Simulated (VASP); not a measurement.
All values below come from PBE GGA, VASP's PBE PAW potentials (set 64) (plane waves; VASP).

VASP input:

### POSCAR
```
CsBr
1
    4.3758000000     0.0000000000     0.0000000000
    0.0000000000     4.3758000000     0.0000000000
    0.0000000000     0.0000000000     4.3758000000
Cs Br
1 1
Direct
  0.0274235568   0.0114264820   0.0000000000
  0.5000000000   0.5000000000   0.5000000000
```

### KPOINTS
```
Regular mesh
0
G
5 5 5
```

**INCAR**
```
# general
SYSTEM  = CsBr
PREC    = Accurate
ENCUT   = 400
LREAL   = F
LASPH   = T

# electronic loop
EDIFF   = 1E-6
NELM    = 100
ALGO    = Normal
LMAXMIX = 4

# smearing
ISMEAR  = 0
SIGMA   = 0.05

# functional
GGA     = PE

# ions
IBRION  = 2
NSW     = 40
ISIF    = 3
EDIFFG  = -0.01

# output
LWAVE   = F
LCHARG  = F
```

POTCAR, in this order: Cs_sv Br (PBE.64 set). Program: vasp_std.

Output

**OSZICAR**
```
       N       E                     dE             d eps       ncg     rms          rms(c)
DAV:   1     0.843646876910E+02    0.84365E+02   -0.56276E+03   936   0.911E+02
DAV:   2    -0.235952479226E+00   -0.84601E+02   -0.79290E+02  1468   0.166E+02
DAV:   3    -0.624191058697E+01   -0.60060E+01   -0.59888E+01  1164   0.509E+01
DAV:   4    -0.629847754585E+01   -0.56567E-01   -0.56541E-01  1116   0.595E+00
DAV:   5    -0.629901250067E+01   -0.53495E-03   -0.53487E-03  1176   0.552E-01    0.181E+00
DAV:   6    -0.605499592159E+01    0.24402E+00   -0.36737E-01  1040   0.305E+00    0.111E+00
DAV:   7    -0.601466208326E+01    0.40334E-01   -0.18137E-01  1184   0.218E+00    0.602E-01
DAV:   8    -0.601761816054E+01   -0.29561E-02   -0.12578E-02  1104   0.799E-01    0.980E-02
DAV:   9    -0.601804055341E+01   -0.42239E-03   -0.23574E-03  1156   0.292E-01    0.802E-02
DAV:  10    -0.601810406898E+01   -0.63516E-04   -0.16940E-04  1112   0.105E-01    0.106E-02
DAV:  11    -0.601810985054E+01   -0.57816E-05   -0.30286E-05  1164   0.336E-02    0.453E-03
DAV:  12    -0.601810994893E+01   -0.98386E-07   -0.61029E-06  1156   0.154E-02
   1 F= -.60181099E+01 E0= -.60181099E+01  d E =-.601811E+01
       N       E                     dE             d eps       ncg     rms          rms(c)
DAV:   1    -0.602404631015E+01   -0.59365E-02   -0.14192E-01   960   0.245E+00    0.313E-01
DAV:   2    -0.602022547769E+01    0.38208E-02   -0.68133E-03  1008   0.530E-01    0.131E-01
DAV:   3    -0.601928935809E+01    0.93612E-03   -0.28516E-03  1012   0.315E-01    0.485E-02
DAV:   4    -0.601925903425E+01    0.30324E-04   -0.70779E-05  1180   0.558E-02    0.203E-02
DAV:   5    -0.601925506647E+01    0.39678E-05   -0.94039E-06  1116   0.208E-02    0.837E-03
DAV:   6    -0.601925452791E+01    0.53856E-06   -0.73124E-07   820   0.706E-03
   2 F= -.60192545E+01 E0= -.60192545E+01  d E =-.114458E-02
       N       E                     dE             d eps       ncg     rms          rms(c)
DAV:   1    -0.603918257578E+01   -0.19928E-01   -0.56048E-01   960   0.486E+00    0.622E-01
DAV:   2    -0.602404193949E+01    0.15141E-01   -0.26988E-02  1012   0.105E+00    0.259E-01
DAV:   3    -0.602034585296E+01    0.36961E-02   -0.11261E-02   972   0.624E-01    0.967E-02
DAV:   4    -0.602023593079E+01    0.10992E-03   -0.28401E-04  1184   0.111E-01    0.402E-02
DAV:   5    -0.602022504740E+01    0.10883E-04   -0.37976E-05  1092   0.417E-02    0.167E-02
DAV:   6    -0.602022461403E+01    0.43336E-06   -0.31439E-06  1172   0.141E-02
   3 F= -.60202246E+01 E0= -.60202246E+01  d E =-.211467E-02
       N       E                     dE             d eps       ncg     rms          rms(c)
DAV:   1    -0.602112063317E+01   -0.89559E-03   -0.10606E-01   936   0.216E+00    0.105E-01
DAV:   2    -0.602103508574E+01    0.85547E-04   -0.30220E-03  1108   0.402E-01    0.480E-02
DAV:   3    -0.602093319012E+01    0.10190E-03   -0.22831E-04  1136   0.962E-02    0.172E-02
DAV:   4    -0.602092626815E+01    0.69220E-05   -0.19421E-05  1152   0.302E-02    0.875E-03
DAV:   5    -0.602092707764E+01   -0.80949E-06   -0.25172E-06  1088   0.108E-02
   4 F= -.60209271E+01 E0= -.60209271E+01  d E =-.702464E-03
       N       E                     dE             d eps       ncg     rms          rms(c)
DAV:   1    -0.602427239283E+01   -0.33461E-02   -0.95802E-01   936   0.650E+00    0.315E-01
DAV:   2    -0.602347191078E+01    0.80048E-03   -0.27419E-02  1092   0.121E+00    0.142E-01
DAV:   3    -0.602256983751E+01    0.90207E-03   -0.20259E-03  1140   0.287E-01    0.509E-02
DAV:   4    -0.602250109494E+01    0.68743E-04   -0.17420E-04  1136   0.907E-02    0.261E-02
DAV:   5    -0.602250071757E+01    0.37737E-06   -0.21789E-05  1128   0.318E-02    0.758E-03
DAV:   6    -0.602250165179E+01   -0.93422E-06   -0.10897E-06   828   0.857E-03
   5 F= -.60225017E+01 E0= -.60225017E+01  d E =-.227704E-02
       N       E                     dE             d eps       ncg     rms          rms(c)
DAV:   1    -0.603032127738E+01   -0.78206E-02   -0.38456E+00   940   0.130E+01    0.636E-01
DAV:   2    -0.602689494401E+01    0.34263E-02   -0.11133E-01  1108   0.243E+00    0.279E-01
DAV:   3    -0.602339177229E+01    0.35032E-02   -0.79532E-03  1108   0.571E-01    0.101E-01
DAV:   4    -0.602311572082E+01    0.27605E-03   -0.69662E-04  1136   0.182E-01    0.518E-02
DAV:   5    -0.602310730250E+01    0.84183E-05   -0.82610E-05  1120   0.620E-02    0.149E-02
DAV:   6    -0.602310973975E+01   -0.24373E-05   -0.43457E-06  1176   0.163E-02    0.430E-03
DAV:   7    -0.602311028485E+01   -0.54511E-06   -0.46044E-07   764   0.576E-03
   6 F= -.60231103E+01 E0= -.60231103E+01  d E =-.288567E-02
       N       E                     dE             d eps       ncg     rms          rms(c)
DAV:   1    -0.602410397987E+01   -0.99424E-03   -0.45565E-01   956   0.447E+00    0.217E-01
DAV:   2    -0.602379906256E+01    0.30492E-03   -0.12977E-02  1096   0.832E-01    0.102E-01
DAV:   3    -0.602334893579E+01    0.45013E-03   -0.99728E-04  1128   0.200E-01    0.365E-02
DAV:   4    -0.602330808456E+01    0.40851E-04   -0.86229E-05  1140   0.631E-02    0.182E-02
DAV:   5    -0.602330295051E+01    0.51340E-05   -0.11103E-05  1112   0.226E-02    0.548E-03
DAV:   6    -0.602330263800E+01    0.31251E-06   -0.58423E-07   788   0.624E-03
   7 F= -.60233026E+01 E0= -.60233026E+01  d E =-.307802E-02
       N       E                     dE             d eps       ncg     rms          rms(c)
DAV:   1    -0.602725661447E+01   -0.39537E-02   -0.28662E-01   944   0.354E+00    0.289E-01
DAV:   2    -0.602455297058E+01    0.27036E-02   -0.96177E-03  1104   0.702E-01    0.134E-01
DAV:   3    -0.602360406335E+01    0.94891E-03   -0.27127E-03  1052   0.314E-01    0.447E-02
DAV:   4    -0.602357496270E+01    0.29101E-04   -0.54736E-05  1180   0.529E-02    0.245E-02
DAV:   5    -0.602356676746E+01    0.81952E-05   -0.20678E-05  1080   0.302E-02    0.741E-03
DAV:   6    -0.602356656713E+01    0.20033E-06   -0.11687E-06   840   0.867E-03
   8 F= -.60235666E+01 E0= -.60235666E+01  d E =-.263929E-03
```

OUTCAR:
```
------------------------ aborting loop because EDIFF is reached ----------------------------------------
  FORCE on cell =-STRESS in cart. coord.  units (eV):
  Direction    XX          YY          ZZ          XY          YZ          ZX
  --------------------------------------------------------------------------------------
  Total       -0.0077798     -0.0086808     -0.0088719     -0.0187782      0.0000000      0.0000000
  in kB       -0.1470848     -0.1641197     -0.1677330     -0.3550205      0.0000000      0.0000000
  external PRESSURE =      -0.1596458 kB  Pullay stress =       0.0000000 kB
  volume of cell :       84.74
      direct lattice vectors                 reciprocal lattice vectors
     4.392169284  0.016006131  0.000000000     0.227680954 -0.000830442  0.000000000
     0.016021436  4.392571775  0.000000000    -0.000829649  0.227660091  0.000000000
     0.000000000  0.000000000  4.392566358     0.000000000  0.000000000  0.227657346
 POSITION                                       TOTAL-FORCE (eV/Angst)
 -----------------------------------------------------------------------------------
      0.06147      0.02594      0.00000        -0.001294     -0.000428      0.000000
      2.26326      2.22898      2.19628         0.001294      0.000428      0.000000
 -----------------------------------------------------------------------------------
    total drift:                               -0.000222     -0.000439     -0.000000
  FREE ENERGIE OF THE ION-ELECTRON SYSTEM (eV)
  ---------------------------------------------------
  free  energy   TOTEN  =        -6.0235665671 eV

  energy  without entropy=       -6.0235665671  energy(sigma->0) =       -6.02356657

 reached required accuracy - stopping structural energy minimisation
```
(Selected blocks of OUTCAR.)

CONTCAR:
```
CsBr
   1.00000000000000
     4.3921692840328452    0.0160061309969414    0.0000000000000000
     0.0160214361391798    4.3925717753437405    0.0000000000000000
     0.0000000000000000    0.0000000000000000    4.3925663583890984
  Cs              Br
     1     1
Direct
     0.0139738074639336    0.0058546822438477    0.0000000000000000
     0.5134497493360687    0.5055717997561496    0.5000000000000000
```

The compound is CsBr in the CsCl type structure. In the starting cell atoms are displaced from their ideal sites. This run relaxes it. Symmetry was kept, so distortions that lower it aren't found.
